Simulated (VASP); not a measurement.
VASP runs on AgI (wurtzite) share one base input (PBE GGA, plane waves, VASP's PBE PAW potentials (set 64)) and change the settings named in each case.

### INCAR
```
! general
SYSTEM  = AgI
PREC    = Accurate
ENCUT   = 550
LREAL   = .FALSE.
LASPH   = .TRUE.

! electronic loop
EDIFF   = 1E-7
NELM    = 100
ALGO    = Normal
LMAXMIX = 4

! smearing
ISMEAR  = 0
SIGMA   = 0.05

! functional
GGA     = PE

! ions
ISIF    = 2

! output
LWAVE   = .FALSE.
LCHARG  = .FALSE.
```

**POSCAR**
```
AgI
4.590
  0.5000000000  -0.8660254902   0.0000000000
  0.5000000000   0.8660254902   0.0000000000
  0.0000000000   0.0000000000   1.6361655773
Ag I
2 2
Direct
  0.6666670000   0.3333330000   0.5000000000
  0.3333330000   0.6666670000   0.0000000000
  0.6666670000   0.3333330000   0.8750000000
  0.3333330000   0.6666670000   0.3750000000
```

File KPOINTS:
```
Automatic mesh
0
Gamma
4 4 3
0 0 0
```

POTCAR, in this order: Ag I (PBE.64 set). Program: vasp_std.

| change | P (GPa) | electronic steps |
|---|---|---|
| base run | 1.86 | 17 |
| LOPTICS = .TRUE., NBANDS = 19, NEDOS = 601 | 1.86 | 17 |
| LOPTICS = .TRUE., NBANDS = 20, NEDOS = 601 | 1.85 | 15 |
| LOPTICS = .TRUE., NBANDS = 22, NEDOS = 601 | 1.86 | 17 |
| LOPTICS = .TRUE., NBANDS = 26, NEDOS = 601 | 1.86 | 15 |
| LOPTICS = .TRUE., NBANDS = 34, NEDOS = 601 | 1.86 | 15 |
| LOPTICS = .TRUE., NBANDS = 50, NEDOS = 601 | 1.86 | 17 |
| LOPTICS = .TRUE., NBANDS = 82, NEDOS = 601 | 1.86 | 16 |
| LOPTICS = .TRUE., NBANDS = 146, NEDOS = 601 | 1.86 | 15 |

The compound is AgI in the wurtzite structure. The cell was not relaxed at this level.
